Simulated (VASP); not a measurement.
Calculation: HSE06 screened hybrid, VASP's PBE PAW potentials (set 64) (plane waves; VASP).

VASP input:

### KPOINTS
```
kpoints
0
G
  1 1 1
0 0 0
```

File POSCAR:
```
Sn24HO47
1
    9.6469147714     0.0000000000     0.0000000000
    0.0000000000     9.6469147714     0.0000000000
    0.0000000000     0.0000000000     9.7206010372
Sn O H
24 47 1
Direct
  0.2495451479   0.2500107444   0.1663843872
  0.0018986730   0.9978390303   0.0000000926
  0.2487682577   0.2486287922   0.4999142450
  0.9972431268   0.0024852491   0.3320712908
  0.2495407797   0.2500532496   0.8335847292
  0.9974102642   0.0023431281   0.6678339470
  0.2503667550   0.7494562286   0.1666242116
  0.9996752002   0.5003220714   0.9999749877
  0.2405071261   0.7592987896   0.4998237080
  0.9996278386   0.4989557758   0.3335686066
  0.2505327490   0.7492444444   0.8331349097
  0.9996377486   0.4988875287   0.6664115184
  0.7510329611   0.2488751459   0.1659313523
  0.4995186468   0.0002104086   0.0000042195
  0.7499987285   0.2498590569   0.5000667414
  0.5009151675   0.0001810521   0.3335645847
  0.7511976238   0.2485706359   0.8341915675
  0.5008565401   0.0001413497   0.6664010723
  0.7497314481   0.7502181502   0.1663798351
  0.4997151157   0.5000905023   0.0001436253
  0.7511149801   0.7509915700   0.4999479494
  0.5042132354   0.4955447582   0.3282503617
  0.7496840752   0.7501484042   0.8336166521
  0.5050495131   0.4946881935   0.6722015727
  0.0969181490   0.4036310918   0.1668664197
  0.4018863603   0.0957487087   0.1677956732
  0.3471909992   0.3466034769   0.9999894623
  0.1536235722   0.1524078635   0.9999584170
  0.0955266368   0.4017345187   0.4999804721
  0.4018140585   0.0954947577   0.5000054204
  0.3453775827   0.3505205856   0.3352372986
  0.1531850209   0.1533391086   0.3329912154
  0.0968703536   0.4035738547   0.8331309634
  0.4019172601   0.0957722264   0.8321396106
  0.3454782742   0.3506828234   0.6646214718
  0.1532090379   0.1533129568   0.6669466873
  0.0974676121   0.9022698977   0.1687266187
  0.4038026739   0.5959563069   0.1677207728
  0.3474566024   0.8453799263   0.9998222308
  0.1544038485   0.6523251577   0.9999057058
  0.0926654086   0.9071587590   0.4999875542
  0.3510071507   0.8408549065   0.3362025477
  0.1589093543   0.6489165197   0.3362207620
  0.0975706367   0.9021453984   0.8311426964
  0.4040990321   0.5956026217   0.8320635347
  0.3511650025   0.8405233004   0.6634736885
  0.1591866549   0.6486276352   0.6634773912
  0.5977980721   0.4020006413   0.1647653966
  0.9035052413   0.0962813444   0.1653352516
  0.8472321342   0.3466029265   0.0000807611
  0.6532636418   0.1525450572   0.0000851164
  0.5937917405   0.4060779990   0.4999828320
  0.9021350964   0.0976415045   0.5000892172
  0.8442287388   0.3481293928   0.3334192697
  0.6517694532   0.1556359927   0.3334144007
  0.5981525647   0.4016163718   0.8358861507
  0.9036184191   0.0961989274   0.8345714457
  0.8441205395   0.3481519159   0.6666946874
  0.6515696846   0.1557227919   0.6666869962
  0.5961374758   0.9028464333   0.1668123315
  0.9040387025   0.5979265331   0.1677919138
  0.8473189064   0.8461430449   0.9999648892
  0.6531637881   0.6525329423   0.0000133078
  0.5980437439   0.9042596177   0.5000376988
  0.9042952301   0.5980008377   0.4999924250
  0.8463634067   0.8466844448   0.3330008472
  0.6491301522   0.6544805561   0.3352994326
  0.5961705877   0.9028510895   0.8331158576
  0.9039836044   0.5978266326   0.8322009915
  0.8463560806   0.8465159430   0.6669836408
  0.6490988128   0.6542288350   0.6646468229
  0.4063241980   0.5930385626   0.4981565336
```

**INCAR**
```
SYSTEM  =  Sn24HO47
PREC  =  Normal; ENCUT  =  400; LREAL  =  Auto
LASPH  =  .TRUE.; ISYM  =  0; NELECT  =  378.0
EDIFF  =  1E-5; NELM  =  50; NELMIN  =  4
ALGO  =  Normal; LMAXMIX  =  4
ISMEAR  =  0; SIGMA  =  0.05
GGA  =  PE; LHFCALC  =  .TRUE.; AEXX  =  0.25
HFSCREEN  =  0.2; PRECFOCK  =  Fast
ISIF  =  0
LWAVE  =  .FALSE.; LCHARG  =  .FALSE.
```

POTCAR, in this order: Sn O H (PBE.64 set). Program: vasp_gam. Read from the step before: WAVECAR.

Output

OSZICAR:
```
       N       E                     dE             d eps       ncg     rms          rms(c)
DAV:   1    -0.569239565037E+03   -0.56924E+03   -0.15050E+01   464   0.978E+00    0.452E+00
DAV:   2    -0.569369709368E+03   -0.13014E+00   -0.70795E-01   512   0.161E+00    0.305E+00
DAV:   3    -0.569277722202E+03    0.91987E-01   -0.90608E-02   520   0.540E-01    0.177E+00
DAV:   4    -0.569256094582E+03    0.21628E-01   -0.25423E-02   528   0.268E-01    0.103E+00
DAV:   5    -0.569248289012E+03    0.78056E-02   -0.46164E-03   504   0.157E-01    0.567E-01
DAV:   6    -0.569245618033E+03    0.26710E-02   -0.18230E-03   520   0.104E-01    0.306E-01
DAV:   7    -0.569244759647E+03    0.85839E-03   -0.48143E-04   520   0.551E-02    0.169E-01
DAV:   8    -0.569244477445E+03    0.28220E-03   -0.14252E-04   528   0.276E-02    0.953E-02
DAV:   9    -0.569244389387E+03    0.88058E-04   -0.42642E-05   416   0.151E-02    0.549E-02
DAV:  10    -0.569244363660E+03    0.25726E-04   -0.15865E-05   304   0.105E-02    0.313E-02
DAV:  11    -0.569244357489E+03    0.61713E-05   -0.65177E-06   264   0.637E-03
   1 F= -.56924436E+03 E0= -.56924436E+03  d E =-.188864E-15
```

### OUTCAR
```
------------------------ aborting loop because EDIFF is reached ----------------------------------------
  volume of cell :      904.63
      direct lattice vectors                 reciprocal lattice vectors
     9.646914771  0.000000000  0.000000000     0.103660084  0.000000000  0.000000000
     0.000000000  9.646914771  0.000000000     0.000000000  0.103660084  0.000000000
     0.000000000  0.000000000  9.720601037     0.000000000  0.000000000  0.102874297
 POSITION                                       TOTAL-FORCE (eV/Angst)
 -----------------------------------------------------------------------------------
      2.40734      2.41183      1.61736        -0.013534      0.003871     -0.001775
      0.01832      9.62607      0.00000        -0.012439      0.006823     -0.010214
      2.39985      2.39850      4.85947        -0.005906      0.030354      0.006048
      9.62032      0.02397      3.22793         0.011388     -0.009469     -0.000506
      2.40730      2.41224      8.10294        -0.013129     -0.006593     -0.000287
      9.62193      0.02260      6.49175         0.003691     -0.011497      0.020087
      2.41527      7.22994      1.61969         0.032868     -0.028028      0.000725
      9.64378      4.82656      9.72036         0.014295     -0.015170      0.013543
      2.32015      7.32489      4.85859        -0.181256      0.182791     -0.001571
      9.64332      4.81338      3.24249         0.021250     -0.015090     -0.010298
      2.41687      7.22790      8.09857         0.026688     -0.031947     -0.000531
      9.64342      4.81273      6.47792         0.021782     -0.010178      0.000779
      7.24515      2.40088      1.61295        -0.018306      0.024498     -0.010192
      4.81881      0.00203      0.00004         0.010990     -0.025997     -0.009478
      7.23517      2.41037      4.86095         0.001855     -0.004660     -0.012385
      4.83229      0.00175      3.24245         0.013776     -0.021113     -0.008776
      7.24674      2.39794      8.10884        -0.014147      0.020092      0.025794
      4.83172      0.00136      6.47782         0.014424     -0.024994      0.009293
      7.23260      7.23729      1.61731         0.001027      0.014192      0.001221
      4.82071      4.82433      0.00140         0.001355     -0.006337      0.003749
      7.24594      7.24475      4.85979        -0.032005      0.006164      0.002013
      4.86410      4.78048      3.19079         0.106772     -0.111004     -0.169167
      7.23214      7.23662      8.10325         0.003713      0.018111     -0.002795
      4.87217      4.77221      6.53420         0.110057     -0.110403      0.181258
      0.93496      3.89379      1.62204        -0.095907      0.070946     -0.020778
      3.87696      0.92368      1.63107         0.096438     -0.065759     -0.023567
      3.34932      3.34365      9.72050        -0.089048     -0.091255     -0.002739
      1.48199      1.47027      9.72020         0.066071      0.069686      0.000755
      0.92154      3.87550      4.86011        -0.093465      0.092649      0.000643
      3.87627      0.92123      4.86035         0.087719     -0.074321     -0.003046
      3.33183      3.38144      3.25871        -0.018761     -0.110507      0.006235
      1.47776      1.47925      3.23687         0.063410      0.078317      0.020851
      0.93450      3.89324      8.09853        -0.092100      0.070198      0.013937
      3.87726      0.92391      8.08890         0.092227     -0.063915      0.023695
      3.33280      3.38301      6.46052        -0.015991     -0.109968     -0.004674
      1.47799      1.47900      6.48312         0.080237      0.096621     -0.022463
      0.94026      8.70412      1.64012        -0.076892      0.077920     -0.032130
      3.89545      5.74914      1.63035         0.109360     -0.109388     -0.014586
      3.35188      8.15531      9.71887        -0.103177     -0.069212      0.004866
      1.48952      6.29293      9.71968         0.072433      0.104886     -0.005322
      0.89394      8.75128      4.86018        -0.006332      0.004093     -0.008686
      3.38614      8.11166      3.26809        -0.194826     -0.027948      0.055060
      1.53298      6.26004      3.26827         0.026322      0.187358      0.051827
      0.94126      8.70292      8.07921        -0.081196      0.081592      0.035047
      3.89831      5.74573      8.08816         0.105408     -0.102839      0.010297
      3.38766      8.10846      6.44936        -0.193404     -0.021151     -0.047388
      1.53566      6.25726      6.44940         0.024074      0.193668     -0.046061
      5.76691      3.87807      1.60162        -0.094393      0.095472     -0.004377
      8.71604      0.92882      1.60716         0.068958     -0.068101      0.010990
      8.17318      3.34365      0.00079        -0.091794     -0.080685     -0.004873
      6.30198      1.47159      0.00083         0.080068      0.094200     -0.001493
      5.72826      3.91740      4.86013        -0.087525      0.084345      0.013470
      8.70282      0.94194      4.86117         0.070145     -0.070075     -0.006822
      8.14420      3.35837      3.24104        -0.048528     -0.111469      0.025055
      6.28756      1.50141      3.24099         0.104486      0.042600      0.023233
      5.77033      3.87436      8.12532        -0.108638      0.108863     -0.015015
      8.71713      0.92802      8.11254         0.069087     -0.071612     -0.009108
      8.14316      3.35859      6.48067        -0.046121     -0.110278     -0.025307
      6.28564      1.50224      6.48060         0.114917      0.047198     -0.026406
      5.75089      8.70968      1.62152        -0.068760      0.097659     -0.014557
      8.72118      5.76815      1.63104         0.064249     -0.095054     -0.023280
      8.17401      8.16267      9.72026        -0.069751     -0.065655     -0.000061
      6.30102      6.29493      0.00013         0.093087      0.091836     -0.002798
      5.76928      8.72332      4.86067        -0.091298      0.094025     -0.006580
      8.72366      5.76886      4.86023         0.073919     -0.088619      0.001595
      8.16480      8.16789      3.23697        -0.082896     -0.074022      0.021998
      6.26210      6.31372      3.25931         0.114617      0.017943     -0.000259
      5.75121      8.70973      8.09839        -0.070759      0.097473      0.018067
      8.72065      5.76718      8.08949         0.066547     -0.092486      0.015938
      8.16472      8.16627      6.48348        -0.084437     -0.071554     -0.024098
      6.26180      6.31129      6.46077         0.104153      0.014496     -0.005106
      3.91977      5.72099      4.84238         0.052855     -0.042590      0.021488
 -----------------------------------------------------------------------------------
    total drift:                               -0.042359      0.070694      0.036668
  FREE ENERGIE OF THE ION-ELECTRON SYSTEM (eV)
  ---------------------------------------------------
  free  energy   TOTEN  =      -569.2443574890 eV

  energy  without entropy=     -569.2443574890  energy(sigma->0) =     -569.24435749

  exchange ACFDT corr.  =         0.00000000  see jH, gK, PRB 81, 115126
```
(Selected blocks of OUTCAR.)

OUTCAR:
```
 val. band max:        2.2682357949   @ k =   0.0000   0.0000   0.0000

 cond. band min:       4.9229875754   @ k =   0.0000   0.0000   0.0000


 Fermi energy:         2.5538815804

 k-point     1 :       0.0000    0.0000    0.0000
  band No.  band energies     occupation
      1     -17.8967      2.00000
      2     -17.2888      2.00000
      3     -17.1867      2.00000
      4     -17.1791      2.00000
      5     -17.1204      2.00000
      6     -17.0982      2.00000
      7     -17.0905      2.00000
      8     -16.7909      2.00000
      9     -16.7370      2.00000
     10     -16.7304      2.00000
     11     -16.6919      2.00000
     12     -16.6545      2.00000
     13     -16.6187      2.00000
     14     -16.5873      2.00000
     15     -16.5712      2.00000
     16     -16.5615      2.00000
     17     -16.5600      2.00000
     18     -16.4375      2.00000
     19     -16.4334      2.00000
     20     -16.4119      2.00000
     21     -16.3806      2.00000
     22     -16.1322      2.00000
     23     -16.0874      2.00000
     24     -16.0280      2.00000
     25     -15.9774      2.00000
     26     -15.8234      2.00000
     27     -15.8211      2.00000
     28     -15.7020      2.00000
     29     -15.6983      2.00000
     30     -15.6696      2.00000
     31     -15.6184      2.00000
     32     -15.6031      2.00000
     33     -15.5824      2.00000
     34     -15.5689      2.00000
     35     -15.5383      2.00000
     36     -15.5149      2.00000
     37     -15.5118      2.00000
     38     -15.5068      2.00000
     39     -15.5053      2.00000
     40     -15.4640      2.00000
     41     -15.4269      2.00000
     42     -15.4052      2.00000
     43     -15.3882      2.00000
     44     -15.3718      2.00000
     45     -15.3603      2.00000
     46     -15.3361      2.00000
     47     -15.3335      2.00000
     48      -5.9445      2.00000
     49      -5.6275      2.00000
     50      -5.6094      2.00000
     51      -5.3409      2.00000
...
```

The cell is charged, with a uniform compensating background. The supercell is sampled at Γ alone, which is coarse: total energies, pressure and levels can be off, energies of defects by several tenths of an eV. Unless said otherwise, spin-orbit coupling is left out, though it shifts the bands of the heavy elements here.

The cell is a supercell of rutile SnO2 with one oxygen atom replaced by hydrogen, charge +1. The cell's shape comes from a PBE relaxation. The run is not spin-polarised, so no state with unpaired spins was tried.
